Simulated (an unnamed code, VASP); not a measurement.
## W (W wire along [100], 4 atoms a period): VASP beside the unnamed code

Aim: how closely do two programs agree when they are given the same cell, functional and k mesh? Of the first pair: The structure shown is the start of the unnamed-code relaxation below; VASP solves that cell, so the two are compared at the walk's first step.

Method: plane waves, with VASP 6.6.1 beside it; PBE, in the unnamed code.

### Step 1. Set-up

The cell holds 4 atoms: 4 W. Cell: a = 9.970 Å, b = 9.970 Å, c = 3.170 Å, α = 90.0°, β = 90.0°, γ = 90.0°. Vacuum lies along a and b. The structure's axis is c.

Coordinates:

```cif
data_structure
_symmetry_space_group_name_H-M 'P 1'
_symmetry_Int_Tables_number 1
_cell_length_a 9.9700
_cell_length_b 9.9700
_cell_length_c 3.1700
_cell_angle_alpha 90.000
_cell_angle_beta 90.000
_cell_angle_gamma 90.000
_cell_volume 315.10
loop_
_atom_site_label
_atom_site_type_symbol
_atom_site_fract_x
_atom_site_fract_y
_atom_site_fract_z
_atom_site_occupancy
W1 W 0.34102 0.50000 0.00000 1
W2 W 0.65898 0.50000 0.00000 1
W3 W 0.50000 0.34102 0.50000 1
W4 W 0.50000 0.65898 0.50000 1
```

### Step 2. The unnamed code: relaxation, PBE

The unnamed code runs on its PAW soft_1 files.

The two programs are compared at the cell with which this relaxation starts, whose forces are those of its first step.

input.yaml

```yaml
crystal:
  lattice:
    - [9.97, 0.0, 0.0]
    - [0.0, 9.97, 0.0]
    - [0.0, 0.0, 3.17]
  atoms:
    - { symbol: W, position: [0.341023069, 0.5, 0.0] }
    - { symbol: W, position: [0.658976931, 0.5, 0.0] }
    - { symbol: W, position: [0.5, 0.341023069, 0.5] }
    - { symbol: W, position: [0.5, 0.658976931, 0.5] }
kpoints:
  mp_grid: { grid: [1, 1, 26] }
scf:
  occupations: { method: fermi_dirac, width: 0.05 }
hamiltonian:
  xc: pbe
  pseudopotentials: { kind: paw, paw: { folder: soft_1 } }
relax:
  cell: { fix: [a, b, alpha, beta, gamma] }
  max_steps: 45
  f_tol: 0.03
```

The run is started by

```
dft run input.yaml --threads 4 --pin off --max-ram 16384MiB --backend cpu --events-out ev --progress --plain --runs-dir out
```

Numbers of over 12 decimals in the logs are rounded to 6 here.

Log:

```text
Engine: dft, aarch64-unknown-linux-gnu
Pseudopotentials: kind: paw
Pseudopotential: W, paw, valence charge 14, recommended cutoff 420 eV (normal), soft_1/W.paw
Functional definition: PBE
  parameter kappa = 0.804
  parameter beta = 0.066725
  exchange = pbe_x(kappa = kappa, mu = beta*pi^2/3)
  correlation = pbe_c(beta = beta)
Crystal: 4 atoms, lattice volume = 315.101 Å³
Basis set: ecut = 420 eV, 6191 PW (Γ), exchange–correlation on 144×144×48 points (8 copies of the dense FFT grid, shifted against one another)
Bands: 34, of which v1, the nominal top of the filled ones, is band 28 counted from 1 (27 counted from 0)
Symmetry: 16 space group operations
Space group: P42/mmc (ITA 131), of the structure as read, at distance tolerance 6.8e-5 Å
k-points: 14 of 26
Non-local potential: W, projectors of the file, l = 0: 3, l = 1: 2, l = 2: 2, l = 3: 1
PAW form: soft (Blöchl's): semilocal exchange-correlation on the pseudo side does not see the compensation charge
PAW one-centre angular grid: W, 590 points (default); XC on 64 Gauss nodes
Initial density: superposition of atomic densities (neutral atoms: chi_scale 0, normalization atom)
Initial wavefunctions: pseudopotential atomic-orbital guess
Functional: x = pbe(κ = 0.804, μ = 0.219515), c = pbe(β = 0.066725)
SCF iter   1: F=—  HF=-41536.212454 eV  |F-HF|=—  |Δ(HF+E_count)|=         —  Δρ=4.13e-2  dr2=2.00e1  ethr=3.10e-3  ⟨swp⟩=7.9  Hψ=2093  notcnv=0
preconditioner: auto → LDOS  [metal: Δε(μ)=0.027 eV  Ē_g=3.887 eV  σ=0.050 eV  W_gap=0.13  n_scr=38 (ndim 8)  ℏωp=10.2 eV  f_vac=0.563  D(μ)=5.28/eV (n_scr^D=20)  β→1.0]
SCF iter   2: F=—  HF=-41535.088174 eV  |F-HF|=—  |Δ(HF+E_count)|=    1.12e0  Δρ=4.39e-2  dr2=2.18e1  ethr=3.10e-3  ⟨swp⟩=4.0  Hψ=1309  notcnv=0  defer=2
SCF iter   3: F=—  HF=-41531.635247 eV  |F-HF|=—  |Δ(HF+E_count)|=    3.45e0  Δρ=8.04e-3  dr2=5.06e-1  ethr=3.10e-3  ⟨swp⟩=3.7  Hψ=1277  notcnv=0
SCF iter   4: F=—  HF=-41531.606520 eV  |F-HF|=—  |Δ(HF+E_count)|=   2.87e-2  Δρ=3.11e-3  dr2=2.94e-2  ethr=9.04e-4  ⟨swp⟩=2.1  Hψ=752  notcnv=0
SCF iter   5: F=—  HF=-41531.608037 eV  |F-HF|=—  |Δ(HF+E_count)|=   1.52e-3  Δρ=1.06e-3  dr2=5.49e-3  ethr=5.24e-5  ⟨swp⟩=3.0  Hψ=1019  notcnv=0
SCF iter   6: F=—  HF=-41531.608577 eV  |F-HF|=—  |Δ(HF+E_count)|=   5.40e-4  Δρ=3.29e-4  dr2=3.48e-4  ethr=9.80e-6  ⟨swp⟩=2.1  Hψ=684  notcnv=0
SCF iter   7: F=—  HF=-41531.608981 eV  |F-HF|=—  |Δ(HF+E_count)|=   4.04e-4  Δρ=1.12e-4  dr2=7.52e-5  ethr=6.21e-7  ⟨swp⟩=2.1  Hψ=720  notcnv=0
SCF iter   8: F=—  HF=-41531.609158 eV  |F-HF|=—  |Δ(HF+E_count)|=   1.77e-4  Δρ=2.47e-5  dr2=2.94e-6  ethr=1.34e-7  ⟨swp⟩=2.1  Hψ=614  notcnv=0
SCF iter   9: F=—  HF=-41531.609159 eV  |F-HF|=—  |Δ(HF+E_count)|=   1.53e-6  Δρ=6.23e-6  dr2=1.56e-7  ethr=5.26e-9  ⟨swp⟩=2.0  Hψ=674  notcnv=0
SCF iter  10: F=-41531.609159 eV  HF=-41531.609159 eV  |F-HF|=5.18e-9  |Δ(HF+E_count)|=   4.09e-8  Δρ=1.21e-6  dr2=2.69e-9  ethr=1.79e-10  ⟨swp⟩=5.1  Hψ=1776  notcnv=0
SCF 1 converged in 10 iterations: F = -41531.609159 eV  dr2 = 2.69e-9
  greatest PAW one-centre occupation: 0.999 electrons in one spin orbital (limit 2), on the W atom at site 3 (counted from 0), in its partial waves of l = 0
relax step   1: F+E_penalty+E_count = -41531.60915933 eV  Δ(F+E_penalty+E_count) = +0.000e0 eV  max|allowed force component| = 4.285e0 eV/Å  Δτ_max = 0.0000 Å  P = -7.355 GPa  Ω = 315.101 Å³  fix = [a, b, alpha, beta, gamma]  reactions: a -6.852, b -6.852 GPa  (10 SCF iters, dr2 threshold 1.00e-7 eV, accepted)
[...]
relax step   3: F+E_penalty+E_count = -41533.24653010 eV  Δ(F+E_penalty+E_count) = -8.154e-2 eV  max|allowed force component| = 6.171e-1 eV/Å  Δτ_max = 0.0861 Å  P = +0.034 GPa  Ω = 294.513 Å³  energy of the carried Pulay correction = +1.855e-3 eV  fix = [a, b, alpha, beta, gamma]  reactions: a -0.929, b -0.929 GPa  (7 SCF iters, dr2 threshold 4.00e-7 eV, accepted)
[...]
relax step   4: F+E_penalty+E_count = -41533.34332731 eV  Δ(F+E_penalty+E_count) = -9.680e-2 eV  max|allowed force component| = 2.512e-1 eV/Å  Δτ_max = 0.0288 Å  P = -0.381 GPa  Ω = 303.387 Å³  energy of the carried Pulay correction = +1.040e-3 eV  fix = [a, b, alpha, beta, gamma]  reactions: a -0.350, b -0.350 GPa  (6 SCF iters, dr2 threshold 4.00e-7 eV, accepted)
[...]
relax step   5: F+E_penalty+E_count = -41533.34692392 eV  Δ(F+E_penalty+E_count) = -3.597e-3 eV  max|allowed force component| = 5.907e-3 eV/Å  Δτ_max = 0.0059 Å  P = +0.032 GPa  Ω = 302.902 Å³  energy of the carried Pulay correction = +1.084e-3 eV  fix = [a, b, alpha, beta, gamma]  reactions: a +0.042, b +0.042 GPa  (5 SCF iters, dr2 threshold 4.00e-7 eV, accepted)
[...]
relax step   6: F+E_penalty+E_count = -41533.34575375 eV  Δ(F+E_penalty+E_count) = +1.170e-3 eV  max|allowed force component| = 6.030e-3 eV/Å  Δτ_max = 0.0000 Å  P = +0.032 GPa  Ω = 302.902 Å³  fix = [a, b, alpha, beta, gamma]  reactions: a +0.044, b +0.044 GPa  stress off target by 8.98e-3 GPa on what of the cell is left free  SCF on the basis re-selected at this cell (its energy is not comparable with the rows above)  (6 SCF iters)
basis re-selected at this cell: Δ(F+E_penalty+E_count) = +1.170e-3 eV, ΔP = +0.001 GPa vs the last step (what re-selecting the basis moved, of the pressure what is left beyond the Pulay correction that the steps carried, after the strain that the cell walked since its last selection, with what the two solves' SCF thresholds leave and, on support functions, any second-order correction that the steps lacked; it is no m [...]
SCF converged after 6 iterations
Free energy (F): -41533.345754 eV
Harris-Foulkes:  -41533.345754 eV  (|F-HF|=1.46e-11)
Internal energy: -41533.308570 eV  (E = F + TS)
E sigma→0 (E₀):  -41533.327162 eV
Entropy (-TS):   -0.037184 eV (-9.296 meV/atom)
Fermi energy:    2.077764 eV
--- Per-component energies (eV) ---
  E_band       = -1464.751167
  E_kinetic    = 1687.167636
  E_local      = -17508.715090  (includes V_loc(G=0)·N_el)
  E_nonlocal   = -95.420448
  E_hartree    = 8009.398537
  E_xc         = -1062.633347
  E_vxc        = -914.088533  (∫ρ·V_xc dr)
  E_paw        = -34312.990802  (= ΣΔE_a)
  E_vpaw       = -652.492936  (= ΣTr[D̂ρ^β])
  E_aug_tail   = 0.000615  (compensation charges beyond the density's cutoff)
  E_ewald      = 1749.884329
  E_smearing   = -0.037184  (= −TS)
  E_closure    = 0.000000  (closes the sum)
  Σ components = -41533.345754   (vs F -41533.345754, Δ=0.00e0)
--- Forces (eV/Å), atoms counted from 1 ---
  atom   1  W     -0.00602958     0.00000000     0.00000000
  atom   2  W      0.00602958     0.00000000     0.00000000
  atom   3  W      0.00000000    -0.00602958     0.00000000
  atom   4  W      0.00000000     0.00602958     0.00000000
  max |Σ_I F_I| component: 1.73e-18 eV/Å
--- Stress (GPa, compression-positive) ---
        0.043808       0.000000       0.000000
        0.000000       0.043808       0.000000
        0.000000       0.000000       0.008978
  P = ⅓ Tr σ = 0.0322 GPa (0.322 kbar)
--- Relaxed structure (5 steps of the walk, 5 accepted, 1 SCFs on fresh bases) ---
  F+E_penalty+E_count = -41533.34575375 eV   max|allowed force component| = 6.030e-3 eV/Å   (the final SCF, on the basis selected at the relaxed cell)
  cell:  # Å, volume = 302.9023 Å³
    - [9.97, 0.0, 0.0]
    - [0.0, 9.97, 0.0]
    - [0.0, 0.0, 3.047279]
  atoms:
    - { symbol: W, position: [0.355213, 0.5, 0.0] }
    - { symbol: W, position: [0.644787, 0.5, 0.0] }
    - { symbol: W, position: [0.5, 0.355213, 0.5] }
    - { symbol: W, position: [0.5, 0.644787, 0.5] }
```

The job ended after 24 s (4 threads of Arm Neoverse N1, shared host; peak memory 0.66 GiB).

### Step 3. VASP: single point, PBE, start cell, pair 1

The same cell, functional, mesh and smearing now go to VASP, with its own data sets.

Lines of VASP's logs that name or quote its potential files are left out.

INCAR

```
SYSTEM = W
PREC = Accurate
ENCUT = 520
EDIFF = 1E-06
NELM = 120
ISMEAR = -1
SIGMA = 0.05
LREAL = .FALSE.
ALGO = Normal
GGA = PE
NBANDS = 18
LASPH = .TRUE.
LORBIT = 11
LWAVE = .FALSE.
LCHARG = .FALSE.
ISIF = 2
GGA_COMPAT = .FALSE.
```

POSCAR

```
W
1.0
    9.9700000000      0.0000000000      0.0000000000
    0.0000000000      9.9700000000      0.0000000000
    0.0000000000      0.0000000000      3.1700000000
W
4
Direct
    0.3410230692      0.5000000000      0.0000000000
    0.6589769308      0.5000000000      0.0000000000
    0.5000000000      0.3410230692      0.5000000000
    0.5000000000      0.6589769308      0.5000000000
```

KPOINTS

```
Automatic mesh
0
Gamma
1 1 26
0 0 0
```

Potentials, in the order of the species: W (PBE family, release 64).

The run is started by

```
mpirun -np 1 vasp_std
```

Log:

```text
[banner, memory and clock lines left out]
running    1 mpi-ranks, on    1 nodes
 distrk:  each k-point on    1 cores,    1 groups
 distr:  one band on    1 cores,    1 groups

 POSCAR found type information on POSCAR W
 POSCAR found :  1 types and       4 ions
 LDA part: xc-table for (Slater+PW92), standard interpolation
 POSCAR, INCAR and KPOINTS ok, starting setup
 FFT: planning ... GRIDC
 FFT: planning ... GRID_SOFT
 FFT: planning ... GRID
 WAVECAR not read
 entering main loop
       N       E                     dE             d eps       ncg     rms          rms(c)
DAV:   1     0.942303223655E+02    0.94230E+02   -0.73732E+03   504   0.955E+02
DAV:   2    -0.245505286701E+02   -0.11878E+03   -0.11328E+03   814   0.155E+02
DAV:   3    -0.428984411710E+02   -0.18348E+02   -0.17745E+02   668   0.648E+01
DAV:   4    -0.444941674580E+02   -0.15957E+01   -0.15194E+01   894   0.147E+01
DAV:   5    -0.445782642289E+02   -0.84097E-01   -0.82923E-01   812   0.291E+00    0.249E+01
DAV:   6    -0.405070690255E+02    0.40712E+01   -0.89741E+00   596   0.128E+01    0.113E+01
DAV:   7    -0.398120302195E+02    0.69504E+00   -0.40881E+00   812   0.960E+00    0.131E+00
DAV:   8    -0.398091673802E+02    0.28628E-02   -0.59832E-01   698   0.310E+00    0.629E-01
DAV:   9    -0.397962089222E+02    0.12958E-01   -0.73381E-02   822   0.100E+00    0.417E-01
DAV:  10    -0.397939836682E+02    0.22253E-02   -0.18709E-02   786   0.517E-01    0.102E-01
DAV:  11    -0.397947571949E+02   -0.77353E-03   -0.22496E-03   726   0.215E-01    0.599E-02
DAV:  12    -0.397960665551E+02   -0.13094E-02   -0.21050E-03   690   0.183E-01    0.389E-02
DAV:  13    -0.397968220811E+02   -0.75553E-03   -0.39933E-04   680   0.111E-01    0.149E-02
DAV:  14    -0.397972544746E+02   -0.43239E-03   -0.12084E-04   650   0.645E-02    0.911E-03
DAV:  15    -0.397974895750E+02   -0.23510E-03   -0.48281E-05   624   0.400E-02    0.332E-03
DAV:  16    -0.397974932804E+02   -0.37054E-05   -0.56390E-06   786   0.779E-03    0.168E-03
DAV:  17    -0.397974953028E+02   -0.20224E-05   -0.16731E-06   484   0.492E-03    0.807E-04
DAV:  18    -0.397974953807E+02   -0.77869E-07   -0.37511E-07   436   0.162E-03
   1 F= -.39797495E+02 E0= -.39768130E+02  d E =-.587309E-01
```

(Part 1 of 2 ends here.)

[Lines on the potential files, build, host, timing and source positions are cut from VASP's logs without a mark.]

[Logs are printed without paths, hosts, clocks, repeated set-up lines and the standing remarks that a program may print on its own settings, such as how far it seeks lower states.]

[Hosts, paths, dates, database ids (printed as entryN), source tags and the programs' standing remarks are cut or masked in the printed files.]

[VASP runs that did not converge can be left out without a line of their own.]
